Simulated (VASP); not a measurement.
Level of theory: LDA (Ceperley-Alder, Perdew-Zunger), VASP's LDA PAW potentials (set 64) (plane waves; VASP 6.6.1).

The input files of a VASP run:

POSCAR:
```
Cs
1
   -1.8415143133     1.8415143133     1.8415143133
    1.8415143133    -1.8415143133     1.8415143133
    1.8415143133     1.8415143133    -1.8415143133
Cs
1
Direct
  0.0000000000   0.0000000000   0.0000000000
```

KPOINTS:
```
Automatic mesh
0
Gamma
14 14 14
0 0 0
```

### INCAR
```
ENCUT = 500   ! plane-wave cut-off (eV)
EDIFFG = -0.02   ! ionic stop
NELM = 100   ! most electronic steps
LMAXMIX = 4   ! l cut-off of mixed one-centre charges
LCHARG = .FALSE.
EDIFF = 1E-6   ! SCF stop (eV)
PREC = Accurate
SIGMA = 0.1
LASPH = .TRUE.
ISMEAR = 1
ISIF = 3
SYSTEM = Cs
PSTRESS = 450
LWAVE = .FALSE.
IBRION = 2   ! conjugate gradients
LREAL = .FALSE.
ALGO = Normal
NSW = 40
```

POTCAR, in this order: Cs_sv (LDA.64 set). Program: vasp_std.

Output

### OSZICAR
```
       N       E                     dE             d eps       ncg     rms          rms(c)
DAV:   1     0.394299854966E+02    0.39430E+02   -0.47027E+03  1664   0.966E+02
DAV:   2     0.136964078732E+01   -0.38060E+02   -0.37624E+02  2312   0.139E+02
DAV:   3     0.598566464924E+00   -0.77107E+00   -0.76367E+00  1904   0.241E+01
DAV:   4     0.597139104782E+00   -0.14274E-02   -0.14270E-02  2656   0.109E+00
DAV:   5     0.597138276761E+00   -0.82802E-06   -0.82891E-06  1968   0.158E-02    0.141E+00
DAV:   6     0.688196193918E+00    0.91058E-01   -0.99962E-02  1784   0.201E+00    0.679E-01
DAV:   7     0.719438627358E+00    0.31242E-01   -0.83092E-02  1952   0.185E+00    0.148E-01
DAV:   8     0.720277957820E+00    0.83933E-03   -0.50614E-04  2192   0.229E-01    0.266E-02
DAV:   9     0.720276700088E+00   -0.12577E-05   -0.38377E-06  2304   0.185E-02    0.102E-02
DAV:  10     0.720277762966E+00    0.10629E-05   -0.37360E-07  1632   0.821E-03    0.461E-04
DAV:  11     0.720277760581E+00   -0.23850E-08   -0.11394E-08  1048   0.104E-03
   1 F= 0.77362396E+01 E0= 0.77362992E+01  d E =0.773624E+01
       N       E                     dE             d eps       ncg     rms          rms(c)
DAV:   1    -0.192857545302E+01   -0.26489E+01   -0.15299E+02  1696   0.975E+01    0.113E+01
DAV:   2     0.246636225871E+01    0.43949E+01   -0.45512E+00  1816   0.149E+01    0.541E+00
DAV:   3     0.387676490666E+01    0.14104E+01   -0.42305E+00  1808   0.142E+01    0.145E+00
DAV:   4     0.388593574993E+01    0.91708E-02   -0.19723E-02  2032   0.142E+00    0.551E-01
DAV:   5     0.388600779879E+01    0.72049E-04   -0.32796E-03  1800   0.509E-01    0.750E-02
DAV:   6     0.388623453545E+01    0.22674E-03   -0.17238E-04  1856   0.143E-01    0.260E-02
DAV:   7     0.388623220824E+01   -0.23272E-05   -0.31359E-06  2264   0.210E-02    0.453E-03
DAV:   8     0.388623221255E+01    0.43077E-08   -0.84374E-08   944   0.340E-03
   2 F= 0.87694725E+01 E0= 0.87695308E+01  d E =0.103323E+01
       N       E                     dE             d eps       ncg     rms          rms(c)
DAV:   1    -0.198201724670E+01   -0.58682E+01   -0.71963E+01  1664   0.535E+01    0.766E+00
DAV:   2     0.414847781254E+00    0.23969E+01   -0.31448E+00  1816   0.137E+01    0.361E+00
DAV:   3     0.116218040625E+01    0.74733E+00   -0.25525E+00  1840   0.107E+01    0.547E-01
DAV:   4     0.116801439990E+01    0.58340E-02   -0.57457E-03  1936   0.777E-01    0.405E-01
DAV:   5     0.117233056073E+01    0.43162E-02   -0.35564E-03  1816   0.547E-01    0.649E-02
DAV:   6     0.117235254807E+01    0.21987E-04   -0.51159E-05  2072   0.752E-02    0.245E-02
DAV:   7     0.117235120896E+01   -0.13391E-05   -0.10454E-06  1840   0.125E-02    0.726E-04
DAV:   8     0.117235124988E+01    0.40922E-07   -0.50554E-08   960   0.206E-03
   3 F= 0.76255964E+01 E0= 0.76257489E+01  d E =-.110643E+00
       N       E                     dE             d eps       ncg     rms          rms(c)
DAV:   1     0.121318672588E+01    0.40836E-01   -0.49446E-02  1664   0.152E+00    0.200E-01
DAV:   2     0.121480028014E+01    0.16136E-02   -0.20421E-03  1816   0.322E-01    0.938E-02
DAV:   3     0.121527725566E+01    0.47698E-03   -0.16382E-03  1832   0.267E-01    0.184E-02
DAV:   4     0.121528071175E+01    0.34561E-05   -0.36426E-06  2040   0.194E-02    0.131E-02
DAV:   5     0.121528282774E+01    0.21160E-05   -0.21986E-06  1696   0.133E-02    0.241E-03
DAV:   6     0.121528282207E+01   -0.56693E-08   -0.27127E-08   848   0.170E-03
   4 F= 0.76245756E+01 E0= 0.76247335E+01  d E =-.111664E+00
       N       E                     dE             d eps       ncg     rms          rms(c)
DAV:   1     0.122819001900E+01    0.12907E-01   -0.44623E-03  1664   0.456E-01    0.600E-02
DAV:   2     0.122833545337E+01    0.14543E-03   -0.18397E-04  1816   0.968E-02    0.282E-02
DAV:   3     0.122837849257E+01    0.43039E-04   -0.14777E-04  1832   0.804E-02    0.551E-03
DAV:   4     0.122837880100E+01    0.30843E-06   -0.31765E-07  1192   0.581E-03
   5 F= 0.76245170E+01 E0= 0.76246776E+01  d E =-.111723E+00
```

File OUTCAR:
```
------------------------ aborting loop because EDIFF is reached ----------------------------------------
  FORCE on cell =-STRESS in cart. coord.  units (eV):
  Direction    XX          YY          ZZ          XY          YZ          ZX
  --------------------------------------------------------------------------------------
  Total        6.3960198      6.3960198      6.3960198     -0.0000000      0.0000000      0.0000000
  in kB      449.9916729    449.9916729    449.9916729     -0.0000000      0.0000000      0.0000000
  external PRESSURE =      -0.0083271 kB  Pullay stress =     450.0000000 kB
  volume of cell :       22.77
      direct lattice vectors                 reciprocal lattice vectors
    -1.785604636  1.785604636  1.785604636     0.000000000  0.280017194  0.280017194
     1.785604636 -1.785604636  1.785604636     0.280017194  0.000000000  0.280017194
     1.785604636  1.785604636 -1.785604636     0.280017194  0.280017194  0.000000000
 POSITION                                       TOTAL-FORCE (eV/Angst)
 -----------------------------------------------------------------------------------
      0.00000      0.00000      0.00000        -0.000000      0.000000     -0.000000
 -----------------------------------------------------------------------------------
    total drift:                               -0.000000     -0.000000      0.000000
  FREE ENERGIE OF THE ION-ELECTRON SYSTEM (eV)
  ---------------------------------------------------
  free  energy   TOTEN  =         1.2283788010 eV

  energy  without entropy=        1.2288606064  energy(sigma->0) =        1.22853940
  enthalpy is  TOTEN    =         7.6245169773 eV   P V=        6.3961381763

 reached required accuracy - stopping structural energy minimisation
```
(Selected blocks of OUTCAR.)

**CONTCAR**
```
Cs
   1.00000000000000
    -1.7856046361240623    1.7856046361240623    1.7856046361240623
     1.7856046361240623   -1.7856046361240623    1.7856046361240623
     1.7856046361240623    1.7856046361240623   -1.7856046361240623
  Cs
     1
Direct
     0.0000000000000000    0.0000000000000000    0.0000000000000000
```

Energy and stress use the plane-wave basis of the starting cell.

The crystal is Cs in the bcc structure, which the real metal has only at low pressure. At the pressure set here it takes other structures, so this cell is hypothetical. This run relaxes it under an external pressure of 45 GPa. Symmetry was kept, so distortions that lower it aren't found.
